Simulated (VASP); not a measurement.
# LuBi (P-6m2) in VASP: notebook

Runs on LuBi. Level: PBEsol. Tasks: single point, relaxation of cell and atoms.

All numbers are computed with VASP 6.6.1; they aren't measurements. Logs are shortened: lines on timing, memory, paths and dates and some standing lists are left out, and cuts for length are marked.

### 1 The structure

Symmetry: P-6m2, No. 187, hexagonal system. Conventional cell: a = 4.236 Å, b = 4.236 Å, c = 3.840 Å, α = 90.00°, β = 90.00°, γ = 120.00°. Around Lu (site symmetry -6m2) lie 6 Bi at 3.11 Å. Bi (site symmetry -6m2) is surrounded by 6 Lu at 3.11 Å.

The cell comes from a database or a generator and needn't be the stable form of this composition.

### 2 Single point, PBEsol

INCAR reads:

```
PREC = Accurate
ENCUT = 520
EDIFF = 1E-7
ISMEAR = 0
SIGMA = 0.05
LREAL = False
LASPH = True
NELM = 100
ALGO = Normal
ISIF = 2
LWAVE = False
LCHARG = False
GGA = PS
NBANDS = 27
```

KPOINTS reads:

```
regular mesh
0
Gamma
  10 10 8
```

POSCAR reads:

```
LuBi
1.0
    4.2357145056      0.0000000000      0.0000000000
   -2.1178572528      3.6682363650      0.0000000000
    0.0000000000      0.0000000000      3.8404574012
Lu Bi
1 1
Direct
    0.0000000000      0.0000000000      0.0000000000
    0.6666666667      0.3333333333      0.5000000000
```

Potentials or basis: VASP PAW PBE potentials, release 64 (Lu, Bi_d).

Launch:

```bash
cat potpaw_PBE.64/Lu/POTCAR potpaw_PBE.64/Bi_d/POTCAR > POTCAR
mpirun -np 1 vasp_std > vasp.out
```

OUTCAR:

```text
PREC = Accurate
   ENCUT = 520
   EDIFF = 1E-7
   ISMEAR = 0
   LREAL = False
   LASPH = True
   NELM = 100
   ISIF = 2
   GGA = PS

 ion  position               nearest neighbor table
   1  0.000  0.000  0.000-   2 3.11   2 3.11   2 3.11   2 3.11   2 3.11   2 3.11
   2  0.667  0.333  0.500-   1 3.11   1 3.11   1 3.11   1 3.11   1 3.11   1 3.11

  LATTYP: Found a hexagonal cell.
 ALAT       =     4.2357145056
 C/A-ratio  =     0.9066846682

  Lattice vectors:

 A1 = (   4.2357145056,   0.0000000000,   0.0000000000)
 A2 = (  -2.1178572528,   3.6682363650,   0.0000000000)
 A3 = (   0.0000000000,   0.0000000000,   3.8404574012)

Analysis of symmetry for initial positions (statically):
=====================================================================
 Subroutine PRICEL returns:
 Original cell was already a primitive cell.

 Routine SETGRP: Setting up the symmetry group for a
 hexagonal supercell.

 Subroutine GETGRP returns: Found 12 space group operations
 (whereof 12 operations were pure point group operations)
 out of a pool of 24 trial point group operations.

The static configuration has the point symmetry D_3h.

Analysis of symmetry for dynamics (positions and initial velocities):
=====================================================================
 Subroutine PRICEL returns:
 Original cell was already a primitive cell.

 Routine SETGRP: Setting up the symmetry group for a
 hexagonal supercell.

 Subroutine GETGRP returns: Found 12 space group operations
 (whereof 12 operations were pure point group operations)
 out of a pool of 24 trial point group operations.

The dynamic configuration has the point symmetry D_3h.

 Subroutine INISYM returns: Found 12 space group operations
 (whereof 12 operations are pure point group operations),
 and found     1 'primitive' translations

----------------------------------------------------------------------------------------

                                     Primitive cell

  volume of cell :      59.6715

  direct lattice vectors                    reciprocal lattice vectors
     4.235714506  0.000000000  0.000000000     0.236087677  0.136305284  0.000000000
    -2.117857253  3.668236365  0.000000000     0.000000000  0.272610568  0.000000000
     0.000000000  0.000000000  3.840457401     0.000000000  0.000000000  0.260385651

  length of vectors
     4.235714506  4.235714506  3.840457401     0.272610568  0.272610568  0.260385651

  position of ions in fractional coordinates (direct lattice)
     0.000000000  0.000000000  0.000000000
     0.666666667  0.333333333  0.500000000

  ion indices of the primitive-cell ions
   primitive index   ion index
                 1           1
                 2           2

----------------------------------------------------------------------------------------

 KPOINTS: regular mesh

Automatic generation of k-mesh.
 Grid dimensions read from file:
 generate k-points for:   10   10    8

 Generating k-lattice:

  Cartesian coordinates                     Fractional coordinates (reciprocal lattice)
     0.023608768  0.013630528  0.000000000     0.100000000  0.000000000  0.000000000
     0.000000000  0.027261057  0.000000000     0.000000000  0.100000000  0.000000000
     0.000000000  0.000000000  0.032548206     0.000000000  0.000000000  0.125000000

  Length of vectors
     0.027261057  0.027261057  0.032548206

  Shift w.r.t. Gamma in fractional coordinates (k-lattice)
     0.000000000  0.000000000  0.000000000

 Subroutine IBZKPT returns following result:
 ===========================================

 Found     70 irreducible k-points:

 Following reciprocal coordinates:
            Coordinates               Weight
  0.000000  0.000000  0.000000      1.000000
  0.100000  0.000000  0.000000      6.000000
  0.200000  0.000000  0.000000      6.000000
  0.300000  0.000000  0.000000      6.000000
  0.400000  0.000000  0.000000      6.000000
  0.500000  0.000000  0.000000      3.000000
[... 16 lines left out ...]
  0.300000  0.100000  0.125000     24.000000
  0.400000  0.100000  0.125000     24.000000
 [... further k-points ...]
   k-points           NKPTS =     70   k-points in BZ     NKDIM =     70   number of bands    NBANDS=     27
   number of dos      NEDOS =    301   number of ions     NIONS =      2
   total plane-waves  NPLWV =  30720
   dimension x,y,z NGX =    32 NGY =   32 NGZ =   30
   dimension x,y,z NGXF=    64 NGYF=   64 NGZF=   60
   ions per type =               1   1
   NGX,Y,Z   is equivalent  to a cutoff of  12.56, 12.56, 12.99 a.u.
   NGXF,Y,Z  is equivalent  to a cutoff of  25.12, 25.12, 25.97 a.u.
 SYSTEM =  unknown system
   PREC   = accura    normal or accurate (medium, high low for compatibility)
   ISTART =      0    job   : 0-new  1-cont  2-samecut
   ICHARG =      2    charge: 1-file 2-atom 10-const
   ISPIN  =      1    spin polarized calculation?
   LNONCOLLINEAR =      F non collinear calculations
   LSORBIT =      F    spin-orbit coupling
   LASPH  =      T    aspherical Exc in radial PAW
   ENCUT  =  520.0 eV  38.22 Ry    6.18 a.u.   7.88  7.88  7.14*2*pi/ulx,y,z
   NELM   =    100;   NELMIN=  2; NELMDL= -5     # of ELM steps
   EDIFF  = 0.1E-06   stopping-criterion for ELM
   LREAL  =      F    real-space projection
   EDIFFG = 0.1E-05   stopping-criterion for IOM
   NSW    =      0    number of steps for IOM
   IBRION =     -1    ionic relax: 0-MD 1-quasi-New 2-CG
   NFREE  =      0    steps in history (QN), initial steepest desc. (CG)
   ISIF   =      2    stress and relaxation
   ISYM   =      2    0-nonsym 1-usesym 2-fastsym
   POTIM  = 0.5000    time-step for ionic-motion
   TEBEG  =    0.0;   TEEND  =   0.0 temperature during run
   PSTRESS=    0.0 pullay stress
   NELECT =      40.0000    total number of electrons
   NUPDOWN=      -1.0000    fix difference up-down
   EMIN   =  10.00;   EMAX   =-10.00  energy-range for DOS
   EFERMI =   0.00;   METHOD = LEGACY
   ISMEAR =     0;   SIGMA  =   0.05  broadening in eV -4-tet -1-fermi 0-gaus
   EFERMI_NEDOS =   21; number of points for ismear=-14 and -15
   IALGO  =     38    algorithm
   IMIX   =      4    mixing-type and parameters
     AMIX     =   0.40;   BMIX     =  1.00
     AMIX_MAG =   1.60;   BMIX_MAG =  1.00
  volume/ion in A,a.u.               =      29.84       201.34
  Fermi-wavevector in a.u.,A,eV,Ry     =   1.432757  2.707518 27.929936  2.052792
  Thomas-Fermi vector in A             =   2.552350
   LORBIT       =      0    0 simple, 1 ext, 2 COOP (PROOUT), +10 PAW based schemes
   GGA     = PS    functional components
   LHFCALC =     F    Hartree Fock is set to
   AEXX    =    0.0000 exact exchange contribution
   IVDW    =     0    specifies the selected vdW correction
   LEPSILON=     F    determine dielectric tensor
   LRPA    =     F    only Hartree local field effects (RPA)
 non-spin polarized calculation
 Gauss-broadening in eV      SIGMA  =   0.05
  energy-cutoff  :      520.00
  volume of cell :       59.67
 maximum number of plane-waves:      1628
 NGX is ok and might be reduce to    32
   NGX = 15   NGY = 15   NGZ = 15

 number of electron      40.0000020 magnetization

 Free energy of the ion-electron system (eV)
  ---------------------------------------------------
  ext. energy  EPLUGINS =         0.00000000
  ---------------------------------------------------
  free energy    TOTEN  =       -10.31464506 eV

  energy without entropy =      -10.31374999  energy(sigma->0) =      -10.31419753

 E-fermi :   5.0653     XC(G=0): -10.4762

 val. band max:        5.0498760650   @ k =   0.3000   0.0000   0.0000
 cond. band min:       5.0869105377   @ k =   0.5000   0.0000   0.5000
 fundamental gap:      0.0370344727
 Fermi energy:         5.0652661302

 k-point     1 :       0.0000    0.0000    0.0000
  band No.  band energies     occupation
      1     -51.7312      2.00000
      2     -22.4362      2.00000
      3     -22.4362      2.00000
      4     -22.2635      2.00000
      5     -16.9577      2.00000
      6     -16.9363      2.00000
[... 19 lines left out ...]
     26       9.4192      0.00000
     27      11.5392      0.00000

 k-point     2 :       0.1000    0.0000    0.0000
  band No.  band energies     occupation
      1     -51.7311      2.00000
      2     -22.4411      2.00000
      3     -22.4371      2.00000
      4     -22.2637      2.00000
      5     -16.9564      2.00000
      6     -16.9366      2.00000
[... 19 lines left out ...]
     26       9.2418      0.00000
     27      11.7546      0.00000

 k-point     3 :       0.2000    0.0000    0.0000
  band No.  band energies     occupation
      1     -51.7308      2.00000
      2     -22.4538      2.00000
      3     -22.4394      2.00000
      4     -22.2643      2.00000
      5     -16.9529      2.00000
      6     -16.9374      2.00000
[... 19 lines left out ...]
     26       9.2166      0.00000
     27      12.1572      0.00000

 k-point     4 :       0.3000    0.0000    0.0000
  band No.  band energies     occupation
      1     -51.7305      2.00000
      2     -22.4695      2.00000
      3     -22.4423      2.00000
      4     -22.2650      2.00000
      5     -16.9490      2.00000
      6     -16.9384      2.00000
[... 19 lines left out ...]
     26       9.9154      0.00000
     27      12.7478      0.00000

 k-point     5 :       0.4000    0.0000    0.0000
  band No.  band energies     occupation
      1     -51.7303      2.00000
      2     -22.4820      2.00000
      3     -22.4446      2.00000
      4     -22.2656      2.00000
      5     -16.9464      2.00000
      6     -16.9392      2.00000
[... 19 lines left out ...]
     26      10.4153      0.00000
     27      12.0469      0.00000

 k-point     6 :       0.5000    0.0000    0.0000
  band No.  band energies     occupation
      1     -51.7302      2.00000
      2     -22.4869      2.00000
      3     -22.4455      2.00000
      4     -22.2659      2.00000
      5     -16.9456      2.00000
      6     -16.9395      2.00000
[... 444 lines left out ...]
      1     -51.7306      2.00000
      2     -22.4481      2.00000
      3     -22.4381      2.00000
      4     -22.2793      2.00000
      5     -16.9437      2.00000
      6     -16.9384      2.00000
[... 19 lines left out ...]
     26      10.0063      0.00000
     27      11.9439      0.00000

 k-point    22 :       0.2000    0.1000    0.1250
  band No.  band energies     occupation
      1     -51.7303      2.00000
      2     -22.4611      2.00000
      3     -22.4418      2.00000
      4     -22.2794      2.00000
      5     -16.9403      2.00000
      6     -16.9388      2.00000
[... 19 lines left out ...]
     26      10.8922      0.00000
     27      12.0179      0.00000

 k-point    23 :       0.3000    0.1000    0.1250
  band No.  band energies     occupation
      1     -51.7301      2.00000
      2     -22.4740      2.00000
      3     -22.4455      2.00000
      4     -22.2795      2.00000
      5     -16.9397      2.00000
      6     -16.9368      2.00000
[... 19 lines left out ...]
     26      11.5982      0.00000
     27      12.0066      0.00000

 k-point    24 :       0.4000    0.1000    0.1250
  band No.  band energies     occupation
      1     -51.7299      2.00000
      2     -22.4819      2.00000
      3     -22.4479      2.00000
      4     -22.2796      2.00000
      5     -16.9400      2.00000
      6     -16.9353      2.00000
[... 19 lines left out ...]
     26      11.4052      0.00000
     27      12.3459      0.00000

 [... further k-points ...]
[... 5 lines left out ...]
  --------------------------------------------------------------------------------------
  -------------------------------------------------------------------------------------
  Total        0.0422119      0.0422119      0.0791050      0.0000000      0.0000000      0.0000000
  in kB        1.1333888      1.1333888      2.1239658      0.0000000      0.0000000      0.0000000
  external PRESSURE =       1.4635811 kB  Pullay stress =       0.0000000 kB

 VOLUME and BASIS-vectors are now :
 -----------------------------------------------------------------------------
  energy-cutoff  :      520.00
  volume of cell :       59.67
      direct lattice vectors                 reciprocal lattice vectors
     4.235714506  0.000000000  0.000000000     0.236087677  0.136305284  0.000000000
    -2.117857253  3.668236365  0.000000000     0.000000000  0.272610568  0.000000000
     0.000000000  0.000000000  3.840457401     0.000000000  0.000000000  0.260385651

 POSITION                                       TOTAL-FORCE (eV/Angst)
 -----------------------------------------------------------------------------------
      0.00000      0.00000      0.00000         0.000000      0.000000      0.000000
      2.11786      1.22275      1.92023        -0.000000      0.000000      0.000000
 -----------------------------------------------------------------------------------
    total drift:                               -0.000000      0.000000      0.000000

  FREE ENERGIE OF THE ION-ELECTRON SYSTEM (eV)
  ---------------------------------------------------
  free  energy   TOTEN  =       -10.3146450615 eV

  energy  without entropy=      -10.3137499907  energy(sigma->0) =      -10.31419753
```

Wall time 40 s (1 thread of Intel Xeon 6975P-C (Granite Rapids), shared host); peak memory 0.26 GiB.

What came out:

```
Free energy            : -10.3146 eV
Pressure               : 0.1 GPa
Band gap on the k mesh : none (metal or under the smearing width)
```

Stress tensor (GPa, compression positive):
```
0.11 0.00 0.00
0.00 0.11 0.00
0.00 0.00 0.21
```

Levels at points of the mesh, in eV from the Fermi level:
| k point | band 16 | band 17 | band 18 | band 19 | band 20 | band 21 | band 22 | band 23 | band 24 | band 25 |
| --- | --- | --- | --- | --- | --- | --- | --- | --- | --- | --- |
| (0.00, 0.00, 0.00) | -5.45 | -5.44 | -1.05 | -1.05 | -0.22 | 0.78 | 1.42 | 3.16 | 3.16 | 4.35 |
| (0.50, 0.00, 0.00) | -5.45 | -5.42 | -4.70 | -0.64 | -0.28 | -0.21 | 2.99 | 3.01 | 3.39 | 4.32 |
| (0.00, 0.00, 0.50) | -5.43 | -5.43 | -5.24 | -0.09 | -0.09 | 1.51 | 1.51 | 3.73 | 3.73 | 4.29 |
| (0.50, 0.00, 0.50) | -5.44 | -5.43 | -3.64 | -2.90 | -1.54 | 0.02 | 2.97 | 3.34 | 3.50 | 4.71 |

Caveat: the PAW data sets were made with another functional, which shifts forces and pressure a little; spin-orbit coupling is left out, which moves the levels of the heavy elements.

### 3 Relaxation of cell and atoms, PBEsol

This run uses another cell than the first one, of 29.45 Å³/atom, 0.987 times its volume.

INCAR reads:

```
SYSTEM = LuBi
  ALGO = Normal
  EDIFF = 1E-7
  EDIFFG = -0.01
  ENCUT = 600
  GGA = PS
  IBRION = 2
  ISIF = 3
  ISMEAR = 0
  LASPH = .TRUE.
  LCHARG = .FALSE.
  LREAL = .FALSE.
  LWAVE = .FALSE.
  NELM = 100
  NSW = 80
  PREC = Accurate
  SIGMA = 0.05
```

KPOINTS reads:

```
k-points
0
G
  10 10 8
  0 0 0
```

POSCAR reads:

```
LuBi
1.0
    4.1153776359      0.0000000000      0.0000000000
   -2.0576888179      3.5640215788      0.0000000000
    0.0000000000      0.0000000000      4.0164046798
Lu Bi
1 1
Direct
    0.0000000000      0.0000000000      0.0000000000
    0.6666666667      0.3333333333      0.5000000000
```

Potentials or basis: VASP PAW PBE potentials, release 64 (Lu, Bi_d).

Launch:

```bash
cat potpaw_PBE.64/Lu/POTCAR potpaw_PBE.64/Bi_d/POTCAR > POTCAR
mpirun -np 1 vasp_std > vasp.out
```

Run time: 4 min. Hardware: 1 thread of Intel Xeon 6975P-C (Granite Rapids), shared host; peak memory 0.3 GiB.

The run converged. Its results:

```yaml
Free_energy: -10.3154 eV
Relaxed_volume: 29.93 Å³/atom
Relaxed_cell: a = 4.240 Å, b = 4.240 Å, c = 3.846 Å, α = 90.00°, β = 90.00°, γ = 120.00°
Space_group_after_relaxing_to_0.05_Å: P-6m2 (No. 187)
Energy_gained_by_relaxing: 17.5 meV/atom
Ionic_steps: 7
Pressure_after_relaxing: 0.0 GPa
Band_gap_on_the_k_mesh: none (metal or under the smearing width)
```

The path:
```tsv
step	energy change (eV)	largest force (eV/Å)	pressure (GPa)	volume (Å³)
1	0.0000	0.0000	0.18	58.91
2	-0.0234	0.0000	0.30	59.18
3	-0.0305	0.0000	0.49	59.56
4	-0.0345	0.0000	0.42	59.44
5	-0.0345	0.0000	0.42	59.45
6	-0.0345	0.0000	-0.35	60.30
7	-0.0350	0.0000	0.01	59.86
```

Final structure:
```xyz
2
Lattice="4.2396 0.0000 0.0000 -2.1198 3.6716 0.0000 0.0000 0.0000 3.8458" Properties=species:S:1:pos:R:3 pbc="T T T"
Lu    0.0000    0.0000    0.0000
Bi    2.1198    1.2239    1.9229
```

Levels at points of the mesh, in eV from the Fermi level:
```csv
k point,band 18,band 19,band 20,band 21,band 22,band 23
"(0.00, 0.00, 0.00)",-1.05,-1.05,-0.22,0.77,1.40,3.15
"(0.50, 0.00, 0.00)",-4.69,-0.64,-0.29,-0.21,2.98,3.00
"(0.00, 0.00, 0.50)",-5.23,-0.09,-0.09,1.50,1.50,3.72
"(0.50, 0.00, 0.50)",-3.63,-2.89,-1.54,0.02,2.96,3.32
```

Caveat: the PAW data sets were made with another functional, which shifts forces and pressure a little; spin-orbit coupling is left out, which moves the levels of the heavy elements.
